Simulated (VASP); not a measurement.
Computed with r2SCAN meta-GGA, VASP's PBE PAW potentials (set 64) (plane waves; VASP).

A VASP calculation is set up with these files.

### KPOINTS
```
kpoints
0
Gamma
5 5 5
```

**INCAR**
```
ALGO  =  Normal
EDIFF  =  1E-6
EDIFFG  =  -0.02
ENCUT  =  520
IBRION  =  2
ISIF  =  3
ISMEAR  =  0
LASPH  =  .TRUE.
LCHARG  =  .FALSE.
LMAXMIX  =  4
LMIXTAU  =  .TRUE.
LREAL  =  .FALSE.
LWAVE  =  .FALSE.
METAGGA  =  R2SCAN
NELM  =  100
NSW  =  60
PREC  =  Accurate
SIGMA  =  0.05
SYSTEM  =  SrTiO3
```

File POSCAR:
```
SrTiO3
1.0
  3.8964014399   0.0000000000   0.0000000000
  0.0000000000   3.8964014399   0.0000000000
  0.0000000000   0.0000000000   3.8964014399
Sr Ti O
1 1 3
Cart
  0.0000000000   0.0000000000   0.0000000000
  1.9482007199   1.9482007199   1.9482007199
  1.9482007199   0.0000000000   1.9482007199
  0.0000000000   1.9482007199   1.9482007199
  1.9482007199   1.9482007199   0.0000000000
```

POTCAR, in this order: Sr_sv Ti_sv O (PBE.64 set). Program: vasp_std.

Output

OUTCAR:
```
 ion  position               nearest neighbor table
   1  0.000  0.000  0.000-   3 2.76   4 2.76   5 2.76   3 2.76   4 2.76   4 2.76   5 2.76   4 2.76
                             3 2.76   5 2.76   3 2.76   5 2.76   2 3.37   2 3.37   2 3.37   2 3.37
   2  0.500  0.500  0.500-   3 1.95   4 1.95   5 1.95   5 1.95   3 1.95   4 1.95   1 3.37   1 3.37
                             1 3.37   1 3.37   1 3.37   1 3.37   1 3.37   1 3.37
   3  0.500  0.000  0.500-   2 1.95   2 1.95   1 2.76   1 2.76   1 2.76   1 2.76
   4  0.000  0.500  0.500-   2 1.95   2 1.95   1 2.76   1 2.76   1 2.76   1 2.76
   5  0.500  0.500  0.000-   2 1.95   2 1.95   1 2.76   1 2.76   1 2.76   1 2.76
  LATTYP: Found a simple cubic cell.
 ALAT       =     3.8964014399
 Subroutine PRICEL returns:
 Original cell was already a primitive cell.
 Subroutine GETGRP returns: Found 48 space group operations
The static configuration has the point symmetry O_h .
The dynamic configuration has the point symmetry O_h .
 Subroutine INISYM returns: Found 48 space group operations
 Subroutine IBZKPT returns following result:
 Found     10 irreducible k-points:

 Following reciprocal coordinates:
            Coordinates               Weight
  0.000000  0.000000  0.000000      1.000000
  0.200000  0.000000  0.000000      6.000000
  0.400000  0.000000  0.000000      6.000000
  0.200000  0.200000  0.000000     12.000000
  0.400000  0.200000  0.000000     24.000000
  0.400000  0.400000  0.000000     12.000000
  0.200000  0.200000  0.200000      8.000000
  0.400000  0.200000  0.200000     24.000000
  0.400000  0.400000  0.200000     24.000000
  0.400000  0.400000  0.400000      8.000000
   k-points           NKPTS =     10   k-points in BZ     NKDIM =     10   number of bands    NBANDS=     24
   number of dos      NEDOS =    301   number of ions     NIONS =      5
   total plane-waves  NPLWV =  27000
   dimension x,y,z NGX =    30 NGY =   30 NGZ =   30
   dimension x,y,z NGXF=    60 NGYF=   60 NGZF=   60
   ions per type =               1   1   3
   PREC   = accura    normal or accurate (medium, high low for compatibility)
   ISTART =      0    job   : 0-new  1-cont  2-samecut
   ICHARG =      2    charge: 1-file 2-atom 10-const
   ISPIN  =      1    spin polarized calculation?
   LNONCOLLINEAR =      F non collinear calculations
   LSORBIT =      F    spin-orbit coupling
   INIWAV =      1    electr: 0-lowe 1-rand  2-diag
   ENCUT  =  520.0 eV  38.22 Ry    6.18 a.u.   7.24  7.24  7.24*2*pi/ulx,y,z
   NELM   =    100;   NELMIN=  2; NELMDL= -5     # of ELM steps
   EDIFF  = 0.1E-05   stopping-criterion for ELM
   LREAL  =      F    real-space projection
   NLSPLINE    = F    spline interpolate recip. space projectors
   LMAXMIX     =    4 max onsite mixed and CHGCAR
   VOSKOWN=      0    Vosko Wilk Nusair interpolation
   EDIFFG = -.2E-01   stopping-criterion for IOM
   NSW    =     60    number of steps for IOM
   NBLOCK =      1;   KBLOCK =     60    inner block; outer block
   IBRION =      2    ionic relax: 0-MD 1-quasi-New 2-CG
   NFREE  =      1    steps in history (QN), initial steepest desc. (CG)
   ISIF   =      3    stress and relaxation
   ISYM   =      2    0-nonsym 1-usesym 2-fastsym
   TEIN   =    0.0    initial temperature
   TEBEG  =    0.0;   TEEND  =   0.0 temperature during run
   SMASS  =  -3.00    Nose mass-parameter (am)
   PSTRESS=    0.0 pullay stress
   NELECT =      40.0000    total number of electrons
   EFERMI =   0.00;   METHOD = LEGACY
   ISMEAR =     0;   SIGMA  =   0.05  broadening in eV -4-tet -1-fermi 0-gaus
   IALGO  =     38    algorithm
   LDIAG  =      T    sub-space diagonalisation (order eigenvalues)
   IMIX   =      4    mixing-type and parameters
     AMIX     =   0.40;   BMIX     =  1.00
     AMIX_MAG =   1.60;   BMIX_MAG =  1.00
     AMIN     =   0.10
   METAGGA = R2SCAN    functional components
   VOSKOWN =     0    Vosko Wilk Nusair interpolation
   LHFCALC =     F    Hartree Fock is set to
   LHFONE  =     F    Hartree Fock one center treatment
...
```

**OSZICAR**
```
       N       E                     dE             d eps       ncg     rms          rms(c)
DAV:   1     0.433724565654E+03    0.43372E+03   -0.22111E+04   480   0.190E+03
DAV:   2    -0.390876791794E+02   -0.47281E+03   -0.46630E+03   568   0.517E+02
DAV:   3    -0.837625809478E+02   -0.44675E+02   -0.44545E+02   688   0.150E+02
DAV:   4    -0.861110355053E+02   -0.23485E+01   -0.23473E+01   688   0.303E+01
DAV:   5    -0.861859362866E+02   -0.74901E-01   -0.74882E-01   680   0.433E+00    0.277E+01
DAV:   6    -0.635405173009E+02    0.22645E+02   -0.45428E+01   728   0.783E+01    0.139E+01
DAV:   7    -0.625558686876E+02    0.98465E+00   -0.41404E+00   592   0.142E+01    0.717E+00
DAV:   8    -0.666002639927E+02   -0.40444E+01   -0.13272E+00   584   0.112E+01    0.225E+00
DAV:   9    -0.622512834337E+02    0.43490E+01   -0.11964E+00   528   0.937E+00    0.132E+00
DAV:  10    -0.630467387377E+02   -0.79546E+00   -0.24544E-01   592   0.429E+00    0.945E-01
DAV:  11    -0.630461075788E+02    0.63116E-03   -0.68529E-03   800   0.621E-01    0.817E-01
DAV:  12    -0.632792673594E+02   -0.23316E+00   -0.44793E-02   496   0.224E+00    0.528E-01
DAV:  13    -0.633111397901E+02   -0.31872E-01   -0.13454E-02   488   0.104E+00    0.244E-01
DAV:  14    -0.633200437609E+02   -0.89040E-02   -0.34565E-03   592   0.700E-01    0.138E-01
DAV:  15    -0.633201278760E+02   -0.84115E-04   -0.66776E-04   552   0.267E-01    0.480E-02
DAV:  16    -0.633202482561E+02   -0.12038E-03   -0.25637E-04   576   0.183E-01    0.323E-02
DAV:  17    -0.633205794786E+02   -0.33122E-03   -0.13288E-04   496   0.130E-01    0.280E-02
DAV:  18    -0.633205909227E+02   -0.11444E-04   -0.37301E-05   680   0.476E-02    0.994E-03
DAV:  19    -0.633205870361E+02    0.38866E-05   -0.40304E-06   488   0.217E-02    0.643E-03
DAV:  20    -0.633205949134E+02   -0.78773E-05   -0.46606E-06   464   0.245E-02    0.180E-03
DAV:  21    -0.633205950918E+02   -0.17845E-06   -0.69066E-07   264   0.745E-03
   1 F= -.63320595E+02 E0= -.63320595E+02  d E =-.633206E+02
       N       E                     dE             d eps       ncg     rms          rms(c)
DAV:   1    -0.634990070285E+02   -0.17841E+00   -0.54448E+00   552   0.259E+01    0.381E+00
DAV:   2    -0.633434887076E+02    0.15552E+00   -0.59615E-01   576   0.764E+00    0.148E+00
DAV:   3    -0.633206966516E+02    0.22792E-01   -0.22222E-01   560   0.293E+00    0.407E-01
DAV:   4    -0.633163419214E+02    0.43547E-02   -0.30722E-02   536   0.134E+00    0.287E-01
DAV:   5    -0.633180457336E+02   -0.17038E-02   -0.55341E-03   792   0.743E-01    0.202E-01
DAV:   6    -0.633191290936E+02   -0.10834E-02   -0.38376E-03   664   0.284E-01    0.181E-01
DAV:   7    -0.633190686283E+02    0.60465E-04   -0.79282E-04   624   0.253E-01    0.318E-02
DAV:   8    -0.633195094974E+02   -0.44087E-03   -0.76852E-04   680   0.290E-01    0.269E-02
DAV:   9    -0.633196038355E+02   -0.94338E-04   -0.18447E-04   648   0.947E-02    0.115E-02
DAV:  10    -0.633195961603E+02    0.76752E-05   -0.18233E-05   608   0.408E-02    0.831E-03
DAV:  11    -0.633196016079E+02   -0.54477E-05   -0.56529E-06   528   0.248E-02    0.259E-03
DAV:  12    -0.633196035967E+02   -0.19887E-05   -0.10713E-06   320   0.126E-02    0.922E-04
DAV:  13    -0.633196033696E+02    0.22708E-06   -0.28020E-07   264   0.588E-03
   2 F= -.63319603E+02 E0= -.63319603E+02  d E =0.991722E-03
       N       E                     dE             d eps       ncg     rms          rms(c)
DAV:   1    -0.633764627161E+02   -0.56859E-01   -0.14907E+00   552   0.133E+01    0.206E+00
DAV:   2    -0.633328728679E+02    0.43590E-01   -0.15684E-01   584   0.414E+00    0.766E-01
DAV:   3    -0.633266135545E+02    0.62593E-02   -0.57529E-02   624   0.163E+00    0.209E-01
DAV:   4    -0.633256123490E+02    0.10012E-02   -0.60859E-03   560   0.602E-01    0.120E-01
DAV:   5    -0.633258000839E+02   -0.18773E-03   -0.34909E-03   760   0.512E-01    0.110E-01
DAV:   6    -0.633263889881E+02   -0.58890E-03   -0.95724E-04   592   0.275E-01    0.924E-02
DAV:   7    -0.633264162617E+02   -0.27274E-04   -0.10543E-04   576   0.933E-02    0.481E-02
DAV:   8    -0.633265190803E+02   -0.10282E-03   -0.12676E-04   640   0.103E-01    0.120E-02
DAV:   9    -0.633265296805E+02   -0.10600E-04   -0.32455E-05   640   0.378E-02    0.714E-03
DAV:  10    -0.633265331520E+02   -0.34715E-05   -0.91174E-06   736   0.235E-02    0.371E-03
DAV:  11    -0.633265358289E+02   -0.26769E-05   -0.22599E-06   320   0.164E-02    0.222E-03
DAV:  12    -0.633265359326E+02   -0.10379E-06   -0.33942E-07   264   0.518E-03
   3 F= -.63326536E+02 E0= -.63326536E+02  d E =-.594084E-02
```

### OUTCAR
```
------------------------ aborting loop because EDIFF is reached ----------------------------------------
  FORCE on cell =-STRESS in cart. coord.  units (eV):
  Direction    XX          YY          ZZ          XY          YZ          ZX
  --------------------------------------------------------------------------------------
  Total        0.0070636      0.0070636      0.0070636      0.0000000      0.0000000     -0.0000000
  in kB        0.1888665      0.1888665      0.1888665      0.0000000      0.0000000     -0.0000000
  external PRESSURE =       0.1888665 kB  Pullay stress =       0.0000000 kB
  volume of cell :       59.92
      direct lattice vectors                 reciprocal lattice vectors
     3.913155891  0.000000000 -0.000000000     0.255548214 -0.000000000  0.000000000
     0.000000000  3.913155891  0.000000000    -0.000000000  0.255548214 -0.000000000
    -0.000000000  0.000000000  3.913155891     0.000000000 -0.000000000  0.255548214
 POSITION                                       TOTAL-FORCE (eV/Angst)
 -----------------------------------------------------------------------------------
      0.00000      0.00000      0.00000        -0.000000     -0.000000      0.000000
      1.95658      1.95658      1.95658         0.000000      0.000000      0.000000
      1.95658      0.00000      1.95658        -0.000000     -0.000000      0.000000
      0.00000      1.95658      1.95658         0.000000     -0.000000      0.000000
      1.95658      1.95658     -0.00000        -0.000000      0.000000      0.000000
 -----------------------------------------------------------------------------------
    total drift:                                0.000000      0.000000     -0.000000
  FREE ENERGIE OF THE ION-ELECTRON SYSTEM (eV)
  ---------------------------------------------------
  free  energy   TOTEN  =       -63.3265359326 eV

  energy  without entropy=      -63.3265359326  energy(sigma->0) =      -63.32653593

 reached required accuracy - stopping structural energy minimisation
```
(Selected blocks of OUTCAR.)

### CONTCAR
```
SrTiO3
   1.00000000000000
     3.9131558911597843    0.0000000000000000   -0.0000000000000000
     0.0000000000000000    3.9131558911597843    0.0000000000000000
    -0.0000000000000000    0.0000000000000000    3.9131558911597843
  Sr              Ti              O
     1     1     3
Direct
     0.0000000000000000    0.0000000000000000    0.0000000000000000
     0.5000000000000000    0.5000000000000000    0.5000000000000000
     0.5000000000000000    0.0000000000000000    0.5000000000000000
     0.0000000000000000    0.5000000000000000    0.5000000000000000
     0.5000000000000000    0.5000000000000000    0.0000000000000000
```

OUTCAR:
```
 val. band max:        3.6706431521   @ k =   0.4000   0.4000   0.4000

 cond. band min:       6.0571649420   @ k =   0.0000   0.0000   0.0000


 Fermi energy:         3.9004959340

 k-point     1 :       0.0000    0.0000    0.0000
  band No.  band energies     occupation
      1     -54.9081      2.00000
      2     -30.1005      2.00000
      3     -30.1005      2.00000
      4     -30.1005      2.00000
      5     -30.0913      2.00000
      6     -14.5971      2.00000
      7     -13.6598      2.00000
      8     -13.6598      2.00000
      9     -11.4647      2.00000
     10     -11.4647      2.00000
     11     -11.4647      2.00000
     12       0.8972      2.00000
     13       0.8972      2.00000
     14       0.8972      2.00000
     15       2.5957      2.00000
     16       2.5957      2.00000
     17       2.5957      2.00000
     18       3.4123      2.00000
     19       3.4123      2.00000
     20       3.4123      2.00000
     21       6.0572      0.00000
     22       6.0572      0.00000
     23       6.0572      0.00000
     24       8.3461      0.00000

 k-point     2 :       0.2000    0.0000    0.0000
  band No.  band energies     occupation
      1     -54.9075      2.00000
      2     -30.1740      2.00000
      3     -30.0995      2.00000
      4     -30.0995      2.00000
      5     -30.0365      2.00000
      6     -14.6077      2.00000
      7     -13.6476      2.00000
      8     -13.6158      2.00000
      9     -11.4489      2.00000
     10     -11.4489      2.00000
     11     -11.2719      2.00000
     12       0.3995      2.00000
     13       0.8828      2.00000
     14       0.8828      2.00000
     15       2.1654      2.00000
     16       2.1654      2.00000
     17       2.2967      2.00000
     18       2.4373      2.00000
     19       3.2254      2.00000
     20       3.2254      2.00000
     21       6.1108      0.00000
     22       6.7920      0.00000
     23       6.7921      0.00000
     24       8.3526      0.00000
...
```

The compound is SrTiO3 in the cubic perovskite structure, the form it has at room temperature; it distorts only at low temperature. This run relaxes it. Symmetry was kept, so distortions that lower it aren't found. The band edges are those on the k-mesh, which misses the zone corner R, where the valence band has its maximum. The start is the result of an earlier pass.
